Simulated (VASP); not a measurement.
# RbAgI2: structure and properties in VASP, part 2 of 6

Wanted: the relaxed cell of RbAgI2 and its properties. The cell is invented: it takes the structure of COD entry 9008829, AgI (space group 216 there), with some of its atoms replaced by other elements, volume scaled by an estimate. It may not be a known or stable phase.

VASP 6.6.1; PBE with rVV10; plane waves and PAW (I, Ag, Rb_sv); invented cell.

So far, gap on the k-mesh (eV): step 2 (rough relaxation of the start cell) 2.13. The relaxed cell has a = 5.085, c = 7.534 Å (conventional setting).

## Step 3: Relaxing cell and atoms (PBE + rVV10)

Properties are meant for the cell that this level of theory prefers, so cell and atoms are relaxed first (ISIF = 3) until forces and stress are small; EDIFFG sets the threshold.

File INCAR:

```
SYSTEM = RbAgI2
PREC = Accurate
ENCUT = 400
EDIFF = 1E-06
NELM = 100
ISMEAR = 0
SIGMA = 0.05
LREAL = .FALSE.
ALGO = Normal
GGA = PE
LUSE_VDW = .TRUE.
IVDW_NL = 2
BPARAM = 10
CPARAM = 0.0093
LASPH = .TRUE.
NBANDS = 23
LORBIT = 11
LWAVE = .FALSE.
LCHARG = .FALSE.
KPAR = 2
IBRION = 2
NSW = 60
ISIF = 3
EDIFFG = -0.01
```

File POSCAR:

```
RbAgI2
1.0
    5.0852941968      0.0000000000      0.0000000000
    0.0000000000      5.0852941968      0.0000000000
    0.0000000000      0.0000000000      7.5337341447
I Ag Rb
2 1 1
Direct
    0.0000000000      0.5000000000      0.1796178483
    0.5000000000      0.0000000000      0.8203821517
    0.0000000000      0.0000000000      0.0000000000
    0.5000000000      0.5000000000      0.5000000000
```

File KPOINTS:

```
Automatic mesh
0
Gamma
4 4 3
0 0 0
```

Potentials, in the order of the species: I, Ag and Rb_sv (PBE family, release 64).

Launch:

```
> mpirun -np 2 vasp_std
```

The log of the run:

```text
[banner, memory and clock lines left out]
running    2 mpi-ranks, on    1 nodes
 distrk:  each k-point on    1 cores,    2 groups
 distr:  one band on    1 cores,    1 groups

 POSCAR found type information on POSCAR I AgRb
 POSCAR found :  3 types and       4 ions
 [... a notice as in an earlier step ...]

 LDA part: xc-table for (Slater+PW92), standard interpolation
 POSCAR, INCAR and KPOINTS ok, starting setup
 FFT: planning ... GRIDC
 FFT: planning ... GRID_SOFT
 FFT: planning ... GRID
 WAVECAR not read
 entering main loop
       N       E                     dE             d eps       ncg     rms          rms(c)
Total rVV10 correction in eV:      1.5532733    42.4271151
Total rVV10 correction in eV:      1.5532733    42.4271151
DAV:   1     0.182992226178E+03    0.18299E+03   -0.11813E+04   568   0.967E+02
DAV:   2     0.483579805745E+01   -0.17816E+03   -0.17130E+03   731   0.207E+02
DAV:   3    -0.831672968738E+01   -0.13153E+02   -0.13116E+02   838   0.562E+01
DAV:   4    -0.858355582601E+01   -0.26683E+00   -0.26658E+00   805   0.763E+00
DAV:   5    -0.859175247750E+01   -0.81967E-02   -0.81965E-02   794   0.101E+00    0.498E+00
Total rVV10 correction in eV:      1.5762125    42.4271149
Total rVV10 correction in eV:      1.5762125    42.4271149
DAV:   6    -0.830138266384E+01    0.29037E+00   -0.63006E-01   657   0.983E+00    0.372E+00
Total rVV10 correction in eV:      1.6015187    42.4271148
Total rVV10 correction in eV:      1.6015187    42.4271148
DAV:   7    -0.828185583994E+01    0.19527E-01   -0.51189E-01   678   0.315E+00    0.212E+00
Total rVV10 correction in eV:      1.6171450    42.4271148
Total rVV10 correction in eV:      1.6171450    42.4271148
DAV:   8    -0.828501026024E+01   -0.31544E-02   -0.26416E-02   761   0.118E+00    0.970E-01
Total rVV10 correction in eV:      1.6287290    42.4271148
Total rVV10 correction in eV:      1.6287290    42.4271148
DAV:   9    -0.828835655476E+01   -0.33463E-02   -0.54956E-03   659   0.508E-01    0.213E-01
Total rVV10 correction in eV:      1.6334755    42.4271148
Total rVV10 correction in eV:      1.6334755    42.4271148
DAV:  10    -0.828941859745E+01   -0.10620E-02   -0.15155E-03   706   0.340E-01    0.793E-02
Total rVV10 correction in eV:      1.6397292    42.4271148
Total rVV10 correction in eV:      1.6397292    42.4271148
DAV:  11    -0.829011223970E+01   -0.69364E-03   -0.11565E-03   651   0.198E-01    0.109E-01
Total rVV10 correction in eV:      1.6401434    42.4271148
Total rVV10 correction in eV:      1.6401434    42.4271148
DAV:  12    -0.829007962756E+01    0.32612E-04   -0.14609E-04   776   0.110E-01    0.549E-02
Total rVV10 correction in eV:      1.6406421    42.4271148
Total rVV10 correction in eV:      1.6406421    42.4271148
DAV:  13    -0.829008821734E+01   -0.85898E-05   -0.41792E-05   679   0.290E-02    0.546E-03
Total rVV10 correction in eV:      1.6406921    42.4271148
Total rVV10 correction in eV:      1.6406921    42.4271148
DAV:  14    -0.829008876846E+01   -0.55112E-06   -0.19795E-06   577   0.963E-03
Total rVV10 correction in eV:      1.6407029    42.4271148
Total rVV10 correction in eV:      1.6407029    42.4271148
Total rVV10 correction in eV:      1.6406891    42.4271148
Total rVV10 correction in eV:      1.6406891    42.4271148
   1 F= -.82900888E+01 E0= -.82900888E+01  d E =-.829009E+01
 curvature:   0.00 expect dE= 0.000E+00 dE for cont linesearch  0.000E+00
 trial: gam= 0.00000 g(F)=  0.151E-04 g(S)=  0.157E-03 ort = 0.000E+00 (trialstep = 0.100E+01)
 search vector abs. value=  0.172E-03
 bond charge predicted
       N       E                     dE             d eps       ncg     rms          rms(c)
Total rVV10 correction in eV:      1.6405083    42.4271148
Total rVV10 correction in eV:      1.6405083    42.4271148
DAV:   1    -0.829117929336E+01   -0.10911E-02   -0.23633E-02   601   0.113E+00    0.201E-01
Total rVV10 correction in eV:      1.6410723    42.4271148
Total rVV10 correction in eV:      1.6410723    42.4271148
DAV:   2    -0.829035980118E+01    0.81949E-03   -0.25604E-03   636   0.521E-01    0.720E-02
Total rVV10 correction in eV:      1.6413545    42.4271148
Total rVV10 correction in eV:      1.6413545    42.4271148
DAV:   3    -0.829025807535E+01    0.10173E-03   -0.29513E-04   643   0.960E-02    0.500E-02
Total rVV10 correction in eV:      1.6415760    42.4271148
Total rVV10 correction in eV:      1.6415760    42.4271148
DAV:   4    -0.829022911529E+01    0.28960E-04   -0.98714E-05   788   0.849E-02    0.124E-02
Total rVV10 correction in eV:      1.6416353    42.4271148
Total rVV10 correction in eV:      1.6416353    42.4271148
DAV:   5    -0.829022712794E+01    0.19874E-05   -0.14732E-05   671   0.356E-02    0.130E-02
Total rVV10 correction in eV:      1.6416466    42.4271148
Total rVV10 correction in eV:      1.6416466    42.4271148
DAV:   6    -0.829022694463E+01    0.18331E-06   -0.78962E-07   430   0.584E-03
Total rVV10 correction in eV:      1.6417800    42.4271148
Total rVV10 correction in eV:      1.6417800    42.4271148
Total rVV10 correction in eV:      1.6417359    42.4271148
Total rVV10 correction in eV:      1.6417359    42.4271148
   2 F= -.82902269E+01 E0= -.82902269E+01  d E =-.138176E-03
[... from here on, the cycles between the ionic steps are left out ...]
   3 F= -.82902419E+01 E0= -.82902419E+01  d E =-.153121E-03
   4 F= -.82903452E+01 E0= -.82903452E+01  d E =-.103265E-03
   5 F= -.82905855E+01 E0= -.82905855E+01  d E =-.343592E-03
   6 F= -.82908956E+01 E0= -.82908956E+01  d E =-.653728E-03
   7 F= -.82911337E+01 E0= -.82911337E+01  d E =-.238065E-03
   8 F= -.82913215E+01 E0= -.82913215E+01  d E =-.425883E-03
   9 F= -.82913215E+01 E0= -.82913215E+01  d E =-.425873E-03
  10 F= -.82913210E+01 E0= -.82913210E+01  d E =-.425388E-03
  11 F= -.82913140E+01 E0= -.82913140E+01  d E =-.418342E-03
  12 F= -.82913203E+01 E0= -.82913203E+01  d E =-.424681E-03
  13 F= -.82913673E+01 E0= -.82913673E+01  d E =-.470045E-04
  14 F= -.82914631E+01 E0= -.82914631E+01  d E =-.142850E-03
  15 F= -.82914397E+01 E0= -.82914397E+01  d E =-.119371E-03
 curvature:   1.37 expect dE= 0.893E-04 dE for cont linesearch  0.948E-05
 ZBRENT: bracketing found
 ZBRENT: interpolating
 opt :   5.5108  next Energy=    -8.291490 (dE=-0.170E-03)
 bond charge predicted
       N       E                     dE             d eps       ncg     rms          rms(c)
Total rVV10 correction in eV:      1.6381677    42.4271149
Total rVV10 correction in eV:      1.6381677    42.4271149
DAV:   1    -0.829205642682E+01   -0.61709E-03   -0.76376E-02   552   0.154E+00    0.169E-01
Total rVV10 correction in eV:      1.6385017    42.4271148
Total rVV10 correction in eV:      1.6385017    42.4271148
DAV:   2    -0.829168534584E+01    0.37108E-03   -0.25207E-03   678   0.343E-01    0.819E-02
Total rVV10 correction in eV:      1.6386866    42.4271148
Total rVV10 correction in eV:      1.6386866    42.4271148
DAV:   3    -0.829152982380E+01    0.15552E-03   -0.17956E-04   643   0.872E-02    0.394E-02
Total rVV10 correction in eV:      1.6388299    42.4271148
Total rVV10 correction in eV:      1.6388299    42.4271148
DAV:   4    -0.829149191295E+01    0.37911E-04   -0.70119E-05   678   0.549E-02    0.118E-02
Total rVV10 correction in eV:      1.6388566    42.4271148
Total rVV10 correction in eV:      1.6388566    42.4271148
DAV:   5    -0.829149211124E+01   -0.19830E-06   -0.62125E-06   763   0.174E-02
Total rVV10 correction in eV:      1.6389068    42.4271148
Total rVV10 correction in eV:      1.6389068    42.4271148
Total rVV10 correction in eV:      1.6388838    42.4271148
Total rVV10 correction in eV:      1.6388838    42.4271148
  16 F= -.82914921E+01 E0= -.82914921E+01  d E =-.171813E-03
 curvature:  -3.92 expect dE=-0.105E-03 dE for cont linesearch -0.484E-08
 trial: gam=-0.04060 g(F)=  0.623E-06 g(S)=  0.261E-04 ort = 0.456E-06 (trialstep = 0.178E+01)
 search vector abs. value=  0.270E-04
 reached required accuracy - stopping structural energy minimisation
```

The job ended after 17 min (2 MPI ranks of AMD EPYC 7R43, shared host; peak memory 0.92 GiB; 34 min of CPU time).

From OUTCAR (step 3):

```text
  LATTYP: Found a simple tetragonal cell.
 ALAT       =     5.0852941968
 C/A-ratio  =     1.4814745919

The static configuration has the point symmetry D_2d.

 Found     12 irreducible k-points:

   dimension x,y,z NGX =    36 NGY =   36 NGZ =   50
   dimension x,y,z NGXF=    72 NGYF=   72 NGZF=  100

   ENCUT  =  400.0 eV  29.40 Ry    5.42 a.u.   8.29  8.29 12.29*2*pi/ulx,y,z

   NELECT =      34.0000    total number of electrons

 E-fermi :   0.5252

 k-point     1 :       0.0000    0.0000    0.0000
  band No.  band energies     occupation
    ...
     13      -0.9395      2.00000
     14      -0.9395      2.00000
     15       0.1417      2.00000
     16       0.1603      2.00000
     17       0.1603      2.00000
     18       2.3179      0.00000
     19       4.0666      0.00000
     20       4.9523      0.00000
     21       5.6642      0.00000
     22       6.9992      0.00000
    ...

 k-point     2 :       0.2500    0.0000    0.0000
  band No.  band energies     occupation
    ...
     13      -1.2613      2.00000
     14      -0.6824      2.00000
     15      -0.3944      2.00000
     16       0.0735      2.00000
     17       0.1428      2.00000
     18       3.1322      0.00000
     19       4.5936      0.00000
     20       5.2110      0.00000
     21       5.9000      0.00000
     22       6.7677      0.00000
    ...

  Total        0.0264068      0.0264068      0.0277327      0.0000000      0.0000000      0.0000000
  in kB        0.2176303      0.2176303      0.2285573      0.0000000      0.0000000      0.0000000
  external PRESSURE =       0.2212727 kB  Pullay stress =       0.0000000 kB

  energy-cutoff  :      400.00
  volume of cell :      194.40
      direct lattice vectors                 reciprocal lattice vectors
     5.025846336  0.000000000 -0.000000000     0.198971463  0.000000000 -0.000000000
     0.000000000  5.025846336  0.000000000     0.000000000  0.198971463  0.000000000
     0.000000000  0.000000000  7.696420447     0.000000000  0.000000000  0.129930532

 POSITION                                       TOTAL-FORCE (eV/Angst)
 -----------------------------------------------------------------------------------
      0.00000      2.51292      1.40367         0.000000     -0.000000      0.002541
      2.51292      0.00000      6.29275        -0.000000     -0.000000     -0.002541
      0.00000      0.00000     -0.00000         0.000000      0.000000      0.000000
      2.51292      2.51292      3.84821         0.000000     -0.000000      0.000000
 -----------------------------------------------------------------------------------
    total drift:                               -0.000000      0.000000      0.000000

  FREE ENERGIE OF THE ION-ELECTRON SYSTEM (eV)
  ---------------------------------------------------
  free  energy   TOTEN  =        -8.2914921112 eV

  energy  without entropy=       -8.2914921112  energy(sigma->0) =       -8.29149211

 total charge
# of ion       s       p       d       tot
------------------------------------------
    1        1.496   2.797   0.014   4.306
    2        1.496   2.797   0.014   4.306
    3        0.279   0.189   9.298   9.767
    4        1.942   5.348   0.025   7.315
--------------------------------------------------
tot          5.213  11.131   9.352  25.695

[... 4 parts as in an earlier step ...]

[... 6 further parts left out ...]
```

CONTCAR:

```
RbAgI2
   1.00000000000000
     5.0258463356864400    0.0000000000000000   -0.0000000000000000
     0.0000000000000000    5.0258463356864400    0.0000000000000000
     0.0000000000000000    0.0000000000000000    7.6964204467832591
  I               Ag              Rb
     2     1     1
Direct
     0.0000000000000000    0.5000000000000000    0.1823794899826126
     0.5000000000000000    0.0000000000000000    0.8176205100173874
     0.0000000000000000    0.0000000000000000    0.0000000000000000
     0.5000000000000000    0.5000000000000000    0.5000000000000000
```

Relaxation path:

| step | energy less that of the first step (eV) | largest force (eV/Å) | pressure (GPa) | volume (Å³) |
| --- | --- | --- | --- | --- |
| 1 | 0.0000 | 0.0125 | 0.04 | 194.82 |
| 2 | -0.0001 | 0.0107 | 0.02 | 195.17 |
| 3 | -0.0002 | 0.0050 | -0.04 | 196.19 |
| 4 | -0.0003 | 0.0063 | -0.08 | 196.19 |
| 5 | -0.0005 | 0.0090 | -0.08 | 196.19 |
| 6 | -0.0008 | 0.0144 | -0.09 | 196.18 |
| 7 | -0.0010 | 0.0171 | -0.05 | 195.73 |
| 8 | -0.0012 | 0.0219 | 0.01 | 194.90 |
| 9 | -0.0012 | 0.0218 | 0.01 | 194.87 |
| 10 | -0.0012 | 0.0223 | 0.01 | 194.80 |
| 11 | -0.0012 | 0.0230 | 0.03 | 194.68 |
| 12 | -0.0012 | 0.0225 | 0.02 | 194.76 |
| 13 | -0.0013 | 0.0195 | 0.02 | 194.71 |
| 14 | -0.0014 | 0.0104 | 0.02 | 194.54 |
| 15 | -0.0014 | 0.0083 | 0.03 | 194.22 |
| 16 | -0.0014 | 0.0025 | 0.02 | 194.40 |

| conventional cell, symmetrised | before | after | change |
| --- | --- | --- | --- |
| a (Å) | 5.085 | 5.026 | -1.2 % |
| b (Å) | 5.085 | 5.026 | -1.2 % |
| c (Å) | 7.534 | 7.696 | +2.2 % |
| volume (Å³/atom) | 48.71 | 48.60 | -0.2 % |

The atoms that moved most (Å, as changes of fractional coordinates times the final cell):

| atom | dx | dy | dz | length |
| --- | --- | --- | --- | --- |
| I1 | 0.000 | 0.000 | 0.021 | 0.021 |
| I2 | 0.000 | 0.000 | -0.021 | 0.021 |

Final coordinates:

```xyz
4
Lattice="5.0258 0.0000 0.0000 0.0000 5.0258 0.0000 0.0000 0.0000 7.6964" Properties=species:S:1:pos:R:3 pbc="T T T"
I     0.0000    2.5129    1.4037
I     2.5129    0.0000    6.2928
Ag    0.0000    0.0000    0.0000
Rb    2.5129    2.5129    3.8482
```

Numbers from this step:

| Property | Result |
| --- | --- |
| free energy (TOTEN) | -8.291 eV |
| Fermi energy | 0.5252 eV |
| pressure | 0.02213 GPa |
| SCF cycles over all ionic steps | 100 |
| gap on the k-mesh | 2.115 eV |
| least direct gap on the k-mesh | 2.158 eV |

It ends with a largest force of 0.003 eV/Å and a pressure of 0.02 GPa.

(Part 2 of 6 ends here.)

[Lines on the potential files, build, host, timing and source positions are cut from VASP's logs without a mark.]

[Logs are printed without paths, hosts, clocks, repeated set-up lines and the standing remarks that a program may print on its own settings, such as how far it seeks lower states.]

[Hosts, paths, dates, database ids (printed as entryN), source tags and the programs' standing remarks are cut or masked in the printed files.]

[A measured line is paired with the nearest computed mode of its activity, which favours agreement.]

[In band tables of VASP the shares of atoms and orbitals are scaled to a sum of 1 inside the atoms' spheres.]
